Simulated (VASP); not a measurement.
Level of theory: PBE GGA, VASP's PBE PAW potentials (set 64) (plane waves; VASP).

The input files of a VASP run:

### POSCAR
```
Au16
5.8764810
  0.9999999582   0.0000000000   0.0000000000
  0.5000000658   0.8660254048   0.0000000000
  0.0000000000   0.0000000000   3.6510916777
Au
16
Direct
  0.0000000000   0.0000000000   0.3319187891
  0.5000000000   0.0000000000   0.3319187891
  0.0000000000   0.5000000000   0.3319187891
  0.5000000000   0.5000000000   0.3319187891
  0.1666670000   0.1666670000   0.4449909230
  0.6666670000   0.1666670000   0.4449909230
  0.1666670000   0.6666670000   0.4449909230
  0.6666670000   0.6666670000   0.4449909230
  0.8333330000   0.3333330000   0.5550090770
  0.3333330000   0.3333330000   0.5550090770
  0.8333330000   0.8333330000   0.5550090770
  0.3333330000   0.8333330000   0.5550090770
  0.0000000000   0.0000000000   0.6680812109
  0.5000000000   0.0000000000   0.6680812109
  0.0000000000   0.5000000000   0.6680812109
  0.5000000000   0.5000000000   0.6680812109
```

**KPOINTS**
```
Automatic mesh
0
Gamma
5 5 1
0 0 0
```

**INCAR**
```
! general
SYSTEM  = Au16
PREC    = Normal
ENCUT   = 400
LREAL   = .False.   ! projection in real space or not
LASPH   = .True.

! electronic loop
EDIFF   = 1E-6   ! SCF stop (eV)
NELM    = 100   ! most electronic steps
NELMIN  = 4
ALGO    = Normal   ! blocked Davidson
LMAXMIX = 6

! smearing
ISMEAR  = 1   ! Methfessel-Paxton
SIGMA   = 0.1   ! width (eV)

! functional
GGA     = PE

! output
LWAVE   = .False.
LCHARG  = .False.
LORBIT  = 11   ! lm-projected
LVHAR   = .True.

! other
LDIPOL  = .True.
IDIPOL  = 3
DIPOL   = 0.5 0.5 0.5
```

POTCAR, in this order: Au (PBE.64 set). Program: vasp_std. Read from the step before: WAVECAR.

The resulting files:

OSZICAR:
```
       N       E                     dE             d eps       ncg     rms          rms(c)
DAV:   1    -0.485757125610E+02   -0.48576E+02   -0.97530E-05  1070   0.237E-02    0.982E-03
DAV:   2    -0.485757045490E+02    0.80120E-05   -0.33245E-05  1119   0.156E-02    0.299E-03
DAV:   3    -0.485757043731E+02    0.17596E-06   -0.23524E-06   689   0.515E-03    0.111E-03
DAV:   4    -0.485757043583E+02    0.14819E-07   -0.36446E-07   605   0.301E-03
   1 F= -.48575704E+02 E0= -.48565143E+02  d E =-.316836E-01
```

File OUTCAR:
```
------------------------ aborting loop because EDIFF is reached ----------------------------------------
  FORCE on cell =-STRESS in cart. coord.  units (eV):
  Direction    XX          YY          ZZ          XY          YZ          ZX
  --------------------------------------------------------------------------------------
  Total       -8.6822220     -8.6822228      0.2198530     -0.0000009      0.0000000      0.0000000
  in kB      -21.6788434    -21.6788453      0.5489562     -0.0000022      0.0000000      0.0000000
  external PRESSURE =     -14.2695775 kB  Pullay stress =       0.0000000 kB
  volume of cell :      641.66
      direct lattice vectors                 reciprocal lattice vectors
     5.876480755  0.000000000  0.000000000     0.170169876 -0.098247636  0.000000000
     2.938240887  5.089181837  0.000000000     0.000000000  0.196495239  0.000000000
     0.000000000  0.000000000 21.455570873     0.000000000  0.000000000  0.046607942
 POSITION                                       TOTAL-FORCE (eV/Angst)
 -----------------------------------------------------------------------------------
      0.00000      0.00000      7.12151         0.000000     -0.000000     -0.016456
      2.93824      0.00000      7.12151         0.000000     -0.000000     -0.016456
      1.46912      2.54459      7.12151         0.000000     -0.000000     -0.016456
      4.40736      2.54459      7.12151         0.000000     -0.000000     -0.016456
      1.46912      0.84820      9.54753        -0.000000      0.000000      0.003411
      4.40736      0.84820      9.54753        -0.000000      0.000000      0.003411
      2.93824      3.39279      9.54753        -0.000000      0.000000      0.003411
      5.87648      3.39279      9.54753         0.000000     -0.000000      0.003411
      5.87648      1.69639     11.90804         0.000000      0.000000     -0.003411
      2.93824      1.69639     11.90804        -0.000000     -0.000000     -0.003411
      7.34560      4.24098     11.90804         0.000000      0.000000     -0.003411
      4.40736      4.24098     11.90804        -0.000000     -0.000000     -0.003411
      0.00000      0.00000     14.33406         0.000000     -0.000000      0.016456
      2.93824      0.00000     14.33406         0.000000     -0.000000      0.016456
      1.46912      2.54459     14.33406         0.000000     -0.000000      0.016456
      4.40736      2.54459     14.33406         0.000000     -0.000000      0.016456
 -----------------------------------------------------------------------------------
    total drift:                                0.000000      0.000000      0.000000
  FREE ENERGIE OF THE ION-ELECTRON SYSTEM (eV)
  ---------------------------------------------------
  free  energy   TOTEN  =       -48.5757043583 eV

  energy  without entropy=      -48.5440207280  energy(sigma->0) =      -48.56514315

 total charge

# of ion       s       p       d       tot
------------------------------------------
    1        0.547   0.235   8.761   9.543
    2        0.547   0.235   8.761   9.543
    3        0.547   0.235   8.761   9.543
    4        0.547   0.235   8.761   9.543
    5        0.519   0.306   8.776   9.601
    6        0.519   0.306   8.776   9.601
    7        0.519   0.306   8.776   9.601
    8        0.519   0.306   8.776   9.601
    9        0.519   0.306   8.776   9.601
   10        0.519   0.306   8.776   9.601
   11        0.519   0.306   8.776   9.601
   12        0.519   0.306   8.776   9.601
   13        0.547   0.235   8.761   9.543
   14        0.547   0.235   8.761   9.543
   15        0.547   0.235   8.761   9.543
   16        0.547   0.235   8.761   9.543
--------------------------------------------------
tot          8.528   4.328 140.295 153.152
```
(Selected blocks of OUTCAR.)

The cell is a thin slab with vacuum, built from Au (fcc): (111) face.
